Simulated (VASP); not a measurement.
# TiBO3 (R-3c) in VASP: single point with r2SCAN+U

Aim: the single point of TiBO3 with r2SCAN+U.

All numbers are computed with VASP 6.6.1; they aren't measurements. Logs are shortened: lines on timing, memory, paths and dates and some standing lists are left out, and cuts for length are marked.

## 1. The cell of the first run

Symmetry: R-3c, No. 167, trigonal system. Conventional cell: a = 4.804 Å, b = 4.804 Å, c = 15.045 Å, α = 90.00°, β = 90.00°, γ = 120.00°. Within 2.8 Å of Ti (site symmetry -3) lie 6 O at 2.11 Å. Within 1.9 Å of B (site symmetry 32) lie 3 O at 1.43 Å. Within 1.9 Å of O (site symmetry 2) lie 1 B at 1.43 Å.

## 2. Single point, r2SCAN+U, collinear spin

File POSCAR:

```
TiBO3
1.0
    4.8039033600      0.0000000000      0.0000000000
   -2.4019521900      4.1603061300      0.0000000000
    0.0000000000     -2.7735343700      5.0150649500
Ti B O
2 2 6
Direct
    0.0000000000      0.0000000000      0.0000000000
    0.5000000000      0.0000000000      0.5000000000
    0.2500000000      0.5000000000      0.7500000000
    0.7500000000      0.5000000000      0.2500000000
    0.5483800000      0.5000000000      0.7500000000
    0.2500000000      0.7983800000      0.7500000000
    0.9516200000      0.2016200000      0.7500000000
    0.4516200000      0.5000000000      0.2500000000
    0.7500000000      0.2016200000      0.2500000000
    0.0483800000      0.7983800000      0.2500000000
```

File INCAR.step1:

```
PREC = Accurate
ENCUT = 660
ISMEAR = -1
SIGMA = 0.0607
LREAL = F
LASPH = T
NELM = 200
ISPIN = 2
MAGMOM = 1 -1 0 0 0 0 0 0 0 0
LMAXMIX = 4
LDAU = T
LDAUTYPE = 2
LDAUL = 2 -1 1
LDAUU = 6.41 0 2.59
LDAUJ = 0 0 0
NBANDS = 48
ISYM = 0
GGA = PE
ALGO = Normal
EDIFF = 1E-5
LWAVE = T
LCHARG = F
GGA_COMPAT = F
KPAR = 4
```

File INCAR.step2:

```
PREC = Accurate
ENCUT = 660
EDIFF = 1E-6
ISMEAR = -1
SIGMA = 0.0607
LREAL = F
LASPH = T
NELM = 200
ALGO = Normal
ISIF = 2
LWAVE = F
LCHARG = F
ISPIN = 2
MAGMOM = 1 -1 0 0 0 0 0 0 0 0
LORBIT = 11
LMAXMIX = 4
LDAU = T
LDAUTYPE = 2
LDAUL = 2 -1 1
LDAUU = 6.41 0 2.59
LDAUJ = 0 0 0
LDAUPRINT = 1
METAGGA = R2SCAN
LMIXTAU = T
NBANDS = 48
ISYM = 0
ISTART = 1
GGA_COMPAT = F
KPAR = 4
```

File KPOINTS:

```
regular mesh
0
Gamma
  5 5 5
```

Potentials or basis: VASP PAW PBE potentials, release 64 (Ti_sv, B, O).

On the command line:

```console
$ cat potpaw_PBE.64/Ti_sv/POTCAR potpaw_PBE.64/B/POTCAR potpaw_PBE.64/O/POTCAR > POTCAR
$ cp INCAR.step1 INCAR
$ mpirun -np 4 vasp_std > vasp.out
$ cp INCAR.step2 INCAR
$ mpirun -np 4 vasp_std > vasp.out
```

OUTCAR:

```text
PREC = Accurate
   ENCUT = 660
   EDIFF = 1E-6
   ISMEAR = -1
   LREAL = F
   LASPH = T
   NELM = 200
   ISIF = 2
   ISPIN = 2
   LORBIT = 11
   METAGGA = R2SCAN
   ISYM = 0
   ISTART = 1

 ion  position               nearest neighbor table
   1  0.000  0.000  0.000-   6 2.11   9 2.11   7 2.11  10 2.11   8 2.11   5 2.11
   2  0.500  0.000  0.500-   7 2.11  10 2.11   9 2.11   6 2.11   5 2.11   8 2.11
   3  0.250  0.500  0.750-   5 1.43   7 1.43   6 1.43
   4  0.750  0.500  0.250-   8 1.43  10 1.43   9 1.43
   5  0.548  0.500  0.750-   3 1.43   1 2.11   2 2.11
   6  0.250  0.798  0.750-   3 1.43   1 2.11   2 2.11
   7  0.952  0.202  0.750-   3 1.43   2 2.11   1 2.11
   8  0.452  0.500  0.250-   4 1.43   1 2.11   2 2.11
   9  0.750  0.202  0.250-   4 1.43   1 2.11   2 2.11
  10  0.048  0.798  0.250-   4 1.43   2 2.11   1 2.11

IMPORTANT INFORMATION: All symmetrisations will be switched off!
NOSYMM: (Re-)initialisation of all symmetry stuff for point group C_1.

----------------------------------------------------------------------------------------

                                     Primitive cell

  volume of cell :     100.2296

  direct lattice vectors                    reciprocal lattice vectors
     4.803903360  0.000000000  0.000000000     0.208164054  0.120183489  0.066466345
    -2.401952190  4.160306130  0.000000000     0.000000000  0.240366927  0.132932662
     0.000000000 -2.773534370  5.015064950     0.000000000  0.000000000  0.199399212

  length of vectors
     4.803903360  4.803906891  5.730913483     0.249387489  0.274676814  0.199399212

  position of ions in fractional coordinates (direct lattice)
     0.000000000  0.000000000  0.000000000
     0.500000000  1.000000000  0.500000000
     0.250000000  0.500000000  0.750000000
     0.750000000  0.500000000  0.250000000
     0.548380000  0.500000000  0.750000000
     0.250000000  0.798380000  0.750000000
     0.951620000  0.201620000  0.750000000
     0.451620000  0.500000000  0.250000000
     0.750000000  0.201620000  0.250000000
     0.048380000  0.798380000  0.250000000

  ion indices of the primitive-cell ions
   primitive index   ion index
                 1           1
                 2           2
                 3           3
                 4           4
                 5           5
                 6           6
                 7           7
                 8           8
                 9           9
                10          10

----------------------------------------------------------------------------------------

 KPOINTS: regular mesh

Automatic generation of k-mesh.
 Grid dimensions read from file:
 generate k-points for:    5    5    5

 Generating k-lattice:

  Cartesian coordinates                     Fractional coordinates (reciprocal lattice)
     0.041632811  0.024036698  0.013293269     0.200000000 -0.000000000  0.000000000
     0.000000000  0.048073385  0.026586532     0.000000000  0.200000000  0.000000000
     0.000000000  0.000000000  0.039879842     0.000000000  0.000000000  0.200000000

  Length of vectors
     0.049877498  0.054935363  0.039879842

  Shift w.r.t. Gamma in fractional coordinates (k-lattice)
     0.000000000  0.000000000  0.000000000

 Subroutine IBZKPT returns following result:
 ===========================================

 Found     63 irreducible k-points:

 Following reciprocal coordinates:
            Coordinates               Weight
  0.000000  0.000000  0.000000      1.000000
[... 111 lines left out ...]
  o =  0.1215  v = -0.4715 -0.8135  0.0087  0.1705 -0.2945  0.0000  0.0000  0.0000  0.0000  0.0000      0.0000  0.0000  0.0000  0.0000  0.0000  0.0000  0.0000  0.0000  0.0000  0.0000
  o =  0.1234  v =  0.0000  0.0000  0.0000  0.0000  0.0000  0.1332 -0.0481  0.0521  0.8640 -0.4803      0.0000  0.0000  0.0000  0.0000  0.0000  0.0000  0.0000  0.0000  0.0000  0.0000
  o =  0.1352  v =  0.0000  0.0000  0.0000  0.0000  0.0000  0.5123  0.8407 -0.0037  0.0597  0.1650      0.0000  0.0000  0.0000  0.0000  0.0000  0.0000  0.0000  0.0000  0.0000  0.0000
  o =  0.9189  v =  0.0000  0.0000  0.0000  0.0000  0.0000 -0.8216  0.5347  0.0135  0.0496 -0.1907      0.0000  0.0000  0.0000  0.0000  0.0000  0.0000  0.0000  0.0000  0.0000  0.0000

atom =   2  type =  1  l = 2

 onsite density matrix

spin component  1

  0.6583  0.2721 -0.0657 -0.1906  0.1634
  0.2721  0.2700 -0.0314 -0.1147  0.0998
 -0.0657 -0.0314  0.0438  0.0201 -0.0179
 -0.1906 -0.1147  0.0201  0.1739 -0.0167
  0.1634  0.0998 -0.0179 -0.0167  0.0929

spin component  2

  0.0495 -0.0446  0.0001  0.0180 -0.0003
 -0.0446  0.0902  0.0006  0.0003  0.0149
  0.0001  0.0006  0.0322 -0.0008 -0.0004
  0.0180  0.0003 -0.0008  0.0892  0.0404
 -0.0003  0.0149 -0.0004  0.0404  0.0491

 occupancies and eigenvectors

  o =  0.0173  v =  0.0000  0.0000  0.0000  0.0000  0.0000  0.8121  0.4619 -0.0362 -0.3064  0.1791      0.0000  0.0000  0.0000  0.0000  0.0000  0.0000  0.0000  0.0000  0.0000  0.0000
  o =  0.0220  v =  0.0000  0.0000  0.0000  0.0000  0.0000 -0.1810 -0.2964  0.0145 -0.4461  0.8247      0.0000  0.0000  0.0000  0.0000  0.0000  0.0000  0.0000  0.0000  0.0000  0.0000
  o =  0.0247  v = -0.2104 -0.2969 -0.0019 -0.4030  0.8397  0.0000  0.0000  0.0000  0.0000  0.0000      0.0000  0.0000  0.0000  0.0000  0.0000  0.0000  0.0000  0.0000  0.0000  0.0000
  o =  0.0323  v =  0.0000  0.0000  0.0000  0.0000  0.0000  0.0360  0.0181  0.9992  0.0039 -0.0011      0.0000  0.0000  0.0000  0.0000  0.0000  0.0000  0.0000  0.0000  0.0000  0.0000
  o =  0.0368  v =  0.0899  0.0148  0.9955 -0.0056  0.0273  0.0000  0.0000  0.0000  0.0000  0.0000      0.0000  0.0000  0.0000  0.0000  0.0000  0.0000  0.0000  0.0000  0.0000  0.0000
  o =  0.1169  v =  0.0000  0.0000  0.0000  0.0000  0.0000  0.0101 -0.3258  0.0079 -0.7786 -0.5362      0.0000  0.0000  0.0000  0.0000  0.0000  0.0000  0.0000  0.0000  0.0000  0.0000
  o =  0.1219  v =  0.0000  0.0000  0.0000  0.0000  0.0000 -0.5536  0.7697  0.0072 -0.3176 -0.0168      0.0000  0.0000  0.0000  0.0000  0.0000  0.0000  0.0000  0.0000  0.0000  0.0000
  o =  0.1219  v = -0.1344  0.4796 -0.0041  0.7209  0.4819  0.0000  0.0000  0.0000  0.0000  0.0000      0.0000  0.0000  0.0000  0.0000  0.0000  0.0000  0.0000  0.0000  0.0000  0.0000
  o =  0.1365  v = -0.5050  0.7029  0.0355 -0.4869 -0.1116  0.0000  0.0000  0.0000  0.0000  0.0000      0.0000  0.0000  0.0000  0.0000  0.0000  0.0000  0.0000  0.0000  0.0000  0.0000
  o =  0.9190  v = -0.8213 -0.4330  0.0882  0.2841 -0.2224  0.0000  0.0000  0.0000  0.0000  0.0000      0.0000  0.0000  0.0000  0.0000  0.0000  0.0000  0.0000  0.0000  0.0000  0.0000

 number of electron      65.9999995 magnetization       0.0000000

 Free energy of the ion-electron system (eV)
  ---------------------------------------------------
  ext. energy  EPLUGINS =         0.00000000
  ---------------------------------------------------
  free energy    TOTEN  =       -88.84291328 eV

  energy without entropy =      -88.84291328  energy(sigma->0) =      -88.84291328

 E-fermi :   4.8531     XC(G=0): -11.5939

 val. band max:        3.4411737442   @ k =   0.0000   0.4000  -0.4000
 cond. band min:       8.2000386412   @ k =   0.4000   0.0000  -0.4000
 fundamental gap:      4.7588648971
 Fermi energy:         4.8531322279

 spin component 1

 k-point     1 :       0.0000    0.0000    0.0000
  band No.  band energies     occupation
      1     -55.7667      1.00000
      2     -54.6836      1.00000
      3     -31.1381      1.00000
      4     -30.9497      1.00000
      5     -30.7967      1.00000
      6     -30.7661      1.00000
[... 2297 lines left out ...]
     44      11.7882      0.00000
     45      12.1719      0.00000

 [... further k-points ...]

 [bands above 45 left out]

------------------------ aborting loop because EDIFF is reached ----------------------------------------

  FORCE on cell =-STRESS in cart. coord.  units (eV):
  Direction    XX          YY          ZZ          XY          YZ          ZX
  --------------------------------------------------------------------------------------
  -------------------------------------------------------------------------------------
  Total       -9.2699285    -11.0674996      1.1816591      0.5792470     -0.3404689     -0.0669664
  in kB     -148.1804310   -176.9147268     18.8889002      9.2593027     -5.4424178     -1.0704627
  external PRESSURE =    -102.0687526 kB  Pullay stress =       0.0000000 kB

 VOLUME and BASIS-vectors are now :
 -----------------------------------------------------------------------------
  energy-cutoff  :      660.00
  volume of cell :      100.23
      direct lattice vectors                 reciprocal lattice vectors
     4.803903360  0.000000000  0.000000000     0.208164054  0.120183489  0.066466345
    -2.401952190  4.160306130  0.000000000     0.000000000  0.240366927  0.132932662
     0.000000000 -2.773534370  5.015064950     0.000000000  0.000000000  0.199399212

 POSITION                                       TOTAL-FORCE (eV/Angst)
 -----------------------------------------------------------------------------------
      0.00000      0.00000      0.00000         0.000127      0.000057     -0.000078
      2.40195     -1.38677      2.50753         0.000089      0.000273     -0.000013
     -0.00000      0.00000      3.76130        -0.200383      0.093370     -0.000331
      2.40195      1.38677      1.25377         0.200409     -0.093434      0.000352
      1.43339      0.00000      3.76130        -2.126511     -0.049756     -0.036489
     -0.71669      1.24135      3.76130         1.226984     -2.108768      0.012132
      4.08721     -1.24135      3.76130         1.183221      1.941676      0.033912
      0.96856      1.38677      1.25377         2.126436      0.049723      0.036565
      3.11865      0.14542      1.25377        -1.227082      2.108664     -0.012011
     -1.68526      2.62812      1.25377        -1.183291     -1.941805     -0.034039
 -----------------------------------------------------------------------------------
    total drift:                                0.000047      0.000110     -0.000058

  FREE ENERGIE OF THE ION-ELECTRON SYSTEM (eV)
  ---------------------------------------------------
  free  energy   TOTEN  =       -88.8429132820 eV

  energy  without entropy=      -88.8429132820  energy(sigma->0) =      -88.84291328

 total charge

# of ion       s       p       d       tot
------------------------------------------
    1        2.155   6.164   1.532   9.851
    2        2.155   6.164   1.532   9.851
    3        0.682   1.240   0.000   1.921
    4        0.682   1.240   0.000   1.921
    5        1.552   3.642   0.000   5.194
    6        1.552   3.639   0.000   5.191
    7        1.552   3.640   0.000   5.192
    8        1.552   3.642   0.000   5.194
    9        1.552   3.639   0.000   5.191
   10        1.552   3.640   0.000   5.192
--------------------------------------------------
tot         14.985  36.650   3.065  54.700

 magnetization (x)

# of ion       s       p       d       tot
------------------------------------------
    1       -0.008  -0.006  -0.925  -0.939
    2        0.008   0.006   0.925   0.939
    3       -0.000   0.000   0.000  -0.000
    4       -0.000   0.000   0.000  -0.000
    5       -0.000  -0.001   0.000  -0.001
    6       -0.000   0.001   0.000   0.001
    7        0.000  -0.000   0.000  -0.000
    8       -0.000  -0.001   0.000  -0.001
    9       -0.000   0.001   0.000   0.001
   10        0.000  -0.000   0.000  -0.000
--------------------------------------------------
tot         -0.000  -0.000  -0.000  -0.000
```

Wall time 17 min (4 MPI ranks of Intel Xeon 6975P-C (Granite Rapids), shared host); peak memory 0.79 GiB.

Results:

* Free energy: -88.8429 eV
* Pressure: -10.2 GPa
* Largest force: 2.440 eV/Å
* Band gap on the k mesh: 4.76 eV (least direct gap 4.97 eV)
* Net moment: 0.00 μB per cell
* Site moments: Ti -0.94, +0.94; B -0.00; O -0.00, +0.00 (each value once) μB
* Valence electrons inside the program's atomic spheres: Ti 9.85; B 1.92; O 5.19

Forces on the atoms (eV/Å):
```
Ti   0.000  0.000  0.000
Ti   0.000  0.000  0.000
B   -0.200  0.093  0.000
B    0.200 -0.093  0.000
O   -2.127 -0.050 -0.036
O    1.227 -2.109  0.012
O    1.183  1.942  0.034
O    2.126  0.050  0.037
O   -1.227  2.109 -0.012
O   -1.183 -1.942 -0.034
```

Stress tensor (GPa, compression positive):
```
-14.82   0.93  -0.11
  0.93 -17.69  -0.54
 -0.11  -0.54   1.89
```

Levels at points of the mesh, in eV from the valence-band top:
Spin up:
| k point | band 30 | band 31 | band 32 | band 33 | band 34 | band 35 | band 36 | band 37 |
| --- | --- | --- | --- | --- | --- | --- | --- | --- |
| (0.00, 0.00, 0.00) | -1.22 | -0.65 | -0.58 | -0.41 | 5.05 | 5.17 | 5.77 | 6.20 |
Spin down:
```csv
k point,band 31,band 32,band 33,band 34,band 35,band 36
"(0.00, 0.00, 0.00)",-0.66,-0.57,-0.45,5.05,5.22,5.77
```

Eigenvalues of the final occupation matrices:
| site | spin | trace | eigenvalues |
| --- | --- | --- | --- |
| site 1 d | 1 | 0.31 | 0.02 0.02 0.03 0.12 0.12 |
| site 1 d | 2 | 1.24 | 0.02 0.04 0.12 0.14 0.92 |
| site 2 d | 1 | 1.24 | 0.02 0.04 0.12 0.14 0.92 |
| site 2 d | 2 | 0.31 | 0.02 0.02 0.03 0.12 0.12 |

Caveat: the stress differs along the axes, from -18 to 2 GPa; the PAW data sets were made with another functional, which shifts forces and pressure a little. A k mesh can miss the band edges.
